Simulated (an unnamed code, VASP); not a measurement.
# MoS2: VASP beside the unnamed code

One calculation is typed for both programs; each brings its own data sets. How far apart do they land? The cell is taken from a series of runs on this material, whose earlier steps may have relaxed, scaled, displaced or heated it; both programs get it as it stands.

Method: plane waves, with VASP 6.6.1 beside it; PBEsol with D3(BJ), in the unnamed code.

### Step 1. Starting point

The cell holds 9 atoms: 3 Mo and 6 S. Its edges and angles: a = 3.112 Å, b = 3.112 Å, c = 54.680 Å, α = 90.0°, β = 90.0°, γ = 120.0°. Vacuum lies along c.

Coordinates:

```xyz
9
Lattice="3.1117 0.0000 0.0000 -1.5558 2.6948 0.0000 0.0000 0.0000 54.6800" Properties=species:S:1:pos:R:3
Mo    0.0000    1.7965    9.8588
Mo    1.5558    0.8983   15.7200
Mo    0.0000    1.7965   21.5812
S     1.5558    0.8983    8.2942
S     1.5558    0.8983   11.4230
S     0.0000    1.7965   14.1574
S     0.0000    1.7965   17.2826
S     1.5558    0.8983   20.0170
S     1.5558    0.8983   23.1458
```

### Step 2. VASP: zone-centre phonons, PBEsol with D3(BJ)

Second derivatives magnify differences that forces hide, and they need a tight electronic threshold.

Lines of VASP's logs that name or quote its potential files are left out.

INCAR reads:

```
SYSTEM = MoS2
PREC = Accurate
ENCUT = 500
EDIFF = 1E-08
NELM = 120
ISMEAR = 0
SIGMA = 0.01
LREAL = .FALSE.
ALGO = Normal
GGA = PS
IVDW = 12
NBANDS = 48
LASPH = .TRUE.
LORBIT = 11
LWAVE = .FALSE.
LCHARG = .FALSE.
ISIF = 2
IBRION = 6
NFREE = 2
POTIM = 0.015
NSW = 1
GGA_COMPAT = .FALSE.
EFERMI = MIDGAP
NELMDL = -8
KPAR = 2
```

POSCAR reads:

```
MoS2
1.0
    3.1116517719      0.0000000000      0.0000000000
   -1.5558258859      2.6947694822      0.0000000000
    0.0000000000      0.0000000000     54.6799907200
Mo S
3 6
Direct
    0.3333333333      0.6666666667      0.1802999565
    0.6666666666      0.3333333334      0.2874909047
    0.3333333333      0.6666666667      0.3946818529
    0.6666666666      0.3333333334      0.1516867433
    0.6666666666      0.3333333334      0.2089058127
    0.3333333333      0.6666666667      0.2589138694
    0.3333333333      0.6666666667      0.3160679400
    0.6666666666      0.3333333334      0.3660759967
    0.6666666666      0.3333333334      0.4232950661
```

KPOINTS reads:

```
Automatic mesh
0
Gamma
9 9 1
0 0 0
```

The projector-augmented-wave data sets are Mo_sv and S (PBE family, release 64).

On the command line:

```bash
$ mpirun -np 2 vasp_std
```

Numbers of over 12 decimals in the logs are rounded to 6 here.

What it wrote:

```text
[banner, memory and clock lines left out]
running    2 mpi-ranks, on    1 nodes
 distrk:  each k-point on    1 cores,    2 groups
 distr:  one band on    1 cores,    1 groups

 POSCAR found type information on POSCAR MoS
 POSCAR found :  2 types and       9 ions
|                                                                             |
|               ----> ADVICE to this user running VASP <----                  |
|                                                                             |
|     You enforced a specific xc type in the INCAR file but a different       |
|     [... a line on the potential file left out ...]
|     I HOPE YOU KNOW WHAT YOU ARE DOING!                                     |
|                                                                             |

 LDA part: xc-table for (Slater+PW92), standard interpolation
|                                                                             |
|           W    W    AA    RRRRR   N    N  II  N    N   GGGG   !!!           |
|           W    W   A  A   R    R  NN   N  II  NN   N  G    G  !!!           |
|           W    W  A    A  R    R  N N  N  II  N N  N  G       !!!           |
|           W WW W  AAAAAA  RRRRR   N  N N  II  N  N N  G  GGG   !            |
|           WW  WW  A    A  R   R   N   NN  II  N   NN  G    G                |
|           W    W  A    A  R    R  N    N  II  N    N   GGGG   !!!           |
|                                                                             |
|     One of the lattice vectors is very long (>50 A), but AMIN is rather     |
|     large. This can spoil convergence since charge sloshing might occur     |
|     along the long lattice vector. If problems with convergence are         |
|     observed, try to decrease AMIN to a smaller value (e.g. 0.01).          |
|     Note: This warning only applies if the self-consistency cycle is        |
|     used.                                                                   |
|                                                                             |

 POSCAR, INCAR and KPOINTS ok, starting setup
 FFT: planning ... GRIDC
 FFT: planning ... GRID_SOFT
 FFT: planning ... GRID
 WAVECAR not read
 entering main loop
       N       E                     dE             d eps       ncg     rms          rms(c)
DAV:   1     0.664220206393E+03    0.66422E+03   -0.39495E+04  1488   0.129E+03
DAV:   2    -0.194937456492E+02   -0.68371E+03   -0.66708E+03  1536   0.317E+02
DAV:   3    -0.725927474856E+02   -0.53099E+02   -0.52225E+02  1384   0.815E+01
DAV:   4    -0.743778026814E+02   -0.17851E+01   -0.17688E+01  1552   0.145E+01
DAV:   5    -0.744256371218E+02   -0.47834E-01   -0.47765E-01  1528   0.234E+00
DAV:   6    -0.744273133386E+02   -0.16762E-02   -0.16745E-02  1592   0.401E-01
DAV:   7    -0.744273703566E+02   -0.57018E-04   -0.57006E-04  1584   0.677E-02
DAV:   8    -0.744273722376E+02   -0.18810E-05   -0.18786E-05  1600   0.105E-02    0.467E+01
DAV:   9    -0.712343749085E+02    0.31930E+01   -0.24131E+01  1264   0.232E+01    0.162E+01
DAV:  10    -0.708656483729E+02    0.36873E+00   -0.11440E+01  1248   0.153E+01    0.107E+01
DAV:  11    -0.702247238977E+02    0.64092E+00   -0.25225E+00  1304   0.769E+00    0.371E+00
DAV:  12    -0.702549094215E+02   -0.30186E-01   -0.29805E-01  1512   0.208E+00    0.209E+00
DAV:  13    -0.702273093052E+02    0.27600E-01   -0.10967E-01  1352   0.165E+00    0.496E-01
DAV:  14    -0.702272136801E+02    0.95625E-04   -0.75515E-03  1608   0.383E-01    0.292E-01
[...]
DAV:  20    -0.702271454259E+02   -0.13937E-03   -0.13171E-05  1376   0.106E-02    0.125E-02
DAV:  21    -0.702272324287E+02   -0.87003E-04   -0.53093E-06  1368   0.577E-03    0.124E-02
DAV:  22    -0.702272780758E+02   -0.45647E-04   -0.23441E-06  1376   0.465E-03    0.477E-03
DAV:  23    -0.702273041397E+02   -0.26064E-04   -0.46409E-07  1472   0.241E-03    0.178E-03
DAV:  24    -0.702273378126E+02   -0.33673E-04   -0.78427E-07  1240   0.134E-03    0.196E-03
DAV:  25    -0.702273441119E+02   -0.62994E-05   -0.49782E-08  1136   0.572E-04    0.135E-03
DAV:  26    -0.702273492634E+02   -0.51514E-05   -0.22901E-08  1016   0.389E-04    0.615E-04
DAV:  27    -0.702273541428E+02   -0.48794E-05   -0.85344E-08  1040   0.461E-04    0.228E-04
[...]
DAV:   3    -0.702235352650E+02   -0.62079E-03   -0.37520E-04  1384   0.830E-02    0.107E-01
DAV:   4    -0.702243767688E+02   -0.84150E-03   -0.10121E-04  1424   0.379E-02    0.172E-02
DAV:   5    -0.702245328953E+02   -0.15613E-03   -0.15712E-05  1464   0.210E-02    0.130E-02
DAV:   6    -0.702245769651E+02   -0.44070E-04   -0.33069E-06  1400   0.769E-03    0.876E-03
DAV:   7    -0.702246032361E+02   -0.26271E-04   -0.65647E-07  1432   0.311E-03    0.556E-03
DAV:   8    -0.702246429211E+02   -0.39685E-04   -0.27901E-07  1376   0.199E-03    0.674E-04
DAV:   9    -0.702246534580E+02   -0.10537E-04   -0.27530E-08  1328   0.936E-04    0.560E-04
DAV:  10    -0.702246559658E+02   -0.25078E-05    0.40273E-09   792   0.283E-04    0.317E-04
DAV:  11    -0.702246611122E+02   -0.51464E-05    0.70752E-09   784   0.179E-04    0.132E-04
DAV:  12    -0.702246647001E+02   -0.35879E-05    0.72123E-09   800   0.154E-04    0.879E-05
DAV:  13    -0.702246650118E+02   -0.31166E-06    0.81273E-09   760   0.816E-05    0.659E-05
DAV:  14    -0.702246650695E+02   -0.57700E-07    0.84105E-09   736   0.424E-05    0.477E-05
DAV:  15    -0.702246651515E+02   -0.82051E-07    0.84097E-09   720   0.417E-05    0.245E-05
DAV:  16    -0.702246654217E+02   -0.27016E-06    0.84536E-09   720   0.278E-05    0.301E-05
DAV:  17    -0.702246654632E+02   -0.41457E-07    0.85097E-09   696   0.173E-05    0.203E-05
DAV:  18    -0.702246654683E+02   -0.51514E-08    0.84984E-09   696   0.129E-05
  16 F= -.73361490E+02 E0= -.73361490E+02  d E =0.000000E+00
[...]
17 F= -.73361582E+02 E0= -.73361582E+02  d E =0.000000E+00
[...]
18 F= -.73362424E+02 E0= -.73362424E+02  d E =0.000000E+00
[...]
19 F= -.73362424E+02 E0= -.73362424E+02  d E =0.000000E+00
[...]
20 F= -.73361581E+02 E0= -.73361581E+02  d E =0.000000E+00
 Finite differences progress:
  Degree of freedom:  10/ 10
  Displacement:        1/  2
  Total:              19/ 20
 bond charge predicted
       N       E                     dE             d eps       ncg     rms          rms(c)
DAV:   1    -0.702220119324E+02    0.35286E-02   -0.10076E+00  1168   0.286E+00    0.896E-01
DAV:   2    -0.702251842067E+02   -0.31723E-02   -0.39720E-02  1400   0.710E-01    0.371E-01
DAV:   3    -0.702250956970E+02    0.88510E-04   -0.10527E-03  1352   0.145E-01    0.225E-01
DAV:   4    -0.702250546963E+02    0.41001E-04   -0.40102E-04  1368   0.740E-02    0.504E-02
DAV:   5    -0.702250493047E+02    0.53916E-05   -0.10890E-04  1456   0.534E-02    0.336E-02
DAV:   6    -0.702250466954E+02    0.26093E-05   -0.17510E-05  1400   0.195E-02    0.242E-02
DAV:   7    -0.702250461797E+02    0.51568E-06   -0.24556E-06  1448   0.597E-03    0.176E-02
DAV:   8    -0.702250459271E+02    0.25260E-06   -0.11087E-06  1408   0.524E-03    0.583E-03
DAV:   9    -0.702250460049E+02   -0.77787E-07   -0.52182E-07  1232   0.274E-03    0.154E-03
DAV:  10    -0.702250460755E+02   -0.70566E-07   -0.63015E-08  1360   0.954E-04    0.134E-03
DAV:  11    -0.702250461189E+02   -0.43412E-07    0.17743E-09   800   0.340E-04    0.680E-04
DAV:  12    -0.702250461903E+02   -0.71397E-07   -0.60741E-10   840   0.352E-04    0.197E-04
DAV:  13    -0.702250462159E+02   -0.25648E-07    0.67286E-09   736   0.188E-04    0.144E-04
DAV:  14    -0.702250462383E+02   -0.22339E-07    0.79898E-09   784   0.978E-05    0.992E-05
DAV:  15    -0.702250462752E+02   -0.36938E-07    0.81136E-09   792   0.661E-05    0.653E-05
DAV:  16    -0.702250463037E+02   -0.28514E-07    0.82616E-09   784   0.444E-05    0.311E-05
DAV:  17    -0.702250463182E+02   -0.14456E-07    0.84313E-09   744   0.266E-05    0.351E-05
DAV:  18    -0.702250463323E+02   -0.14115E-07    0.84214E-09   768   0.192E-05    0.121E-05
DAV:  19    -0.702250463476E+02   -0.15309E-07    0.83843E-09   744   0.174E-05    0.988E-06
DAV:  20    -0.702250463573E+02   -0.96989E-08    0.84330E-09   704   0.146E-05
  21 F= -.73361475E+02 E0= -.73361475E+02  d E =0.000000E+00
 Finite differences progress:
  Degree of freedom:  10/ 10
  Displacement:        2/  2
  Total:              20/ 20
```

[end of part 1 of 3]

[Lines on the potential files, build, host, timing and source positions are cut from VASP's logs without a mark.]

[Logs are printed without paths, hosts, clocks, repeated set-up lines and the standing remarks that a program may print on its own settings, such as how far it seeks lower states.]

[Hosts, paths, dates, database ids (printed as entryN), source tags and the programs' standing remarks are cut or masked in the printed files.]

[VASP runs that did not converge can be left out without a line of their own.]
